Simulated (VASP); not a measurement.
Input:

```xyz
2
Lattice="0.0000 2.4590 2.4590 2.4590 0.0000 2.4590 2.4590 2.4590 0.0000" Properties=species:S:1:pos:R:3 pbc="T T T"
Eu     0.0000     0.0000     0.0000
O      2.4590     2.4590     2.4590
```

Method: r2SCAN+rVV10 with spin-orbit coupling, VASP's PBE PAW potentials (set 64) (plane waves; VASP). Numerical set-up: 520 eV cut-off, 8×8×8 Γ-centred mesh, Gaussian smearing of 0.050 eV, potentials Eu_2 O.

The 4f electrons are frozen in the core of the lanthanide potential, so 4f levels, which can set the real gap, and their magnetism are missing.

### Question
Give the energies of bands 9 to 21 at the high-symmetry points, in eV from the valence-band maximum.

### Answer

```
band      Γ      X      U      L      W
----  -----  -----  -----  -----  -----
9     -0.32  -0.41  -1.27  -2.79  -1.69
10    -0.32  -0.41  -1.27  -2.79  -1.69
11    -0.17   0.00  -0.89  -1.82  -0.53
12    -0.17   0.00  -0.89  -1.82  -0.53
13    -0.17   0.00  -0.30  -1.82  -0.20
14    -0.17   0.00  -0.30  -1.82  -0.20
15     5.26   2.92   4.86   7.22   6.39
16     5.26   2.92   4.86   7.22   6.39
17     6.38   9.15   8.89   9.76   6.41
18     6.38   9.15   8.89   9.76   6.41
19     6.38  11.53  10.25   9.96  10.01
20     6.38  11.53  10.25   9.96  10.01
21     6.52  12.39  11.41  10.29  12.73
```

The gap is direct, 2.92 eV, from the valence maximum at X to the conduction minimum at X.

The structure comes from a measured EuO entry (Fm-3m) of the Crystallography Open Database, whose conditions weren't checked. It was relaxed first, which changed the volume by -13 %.
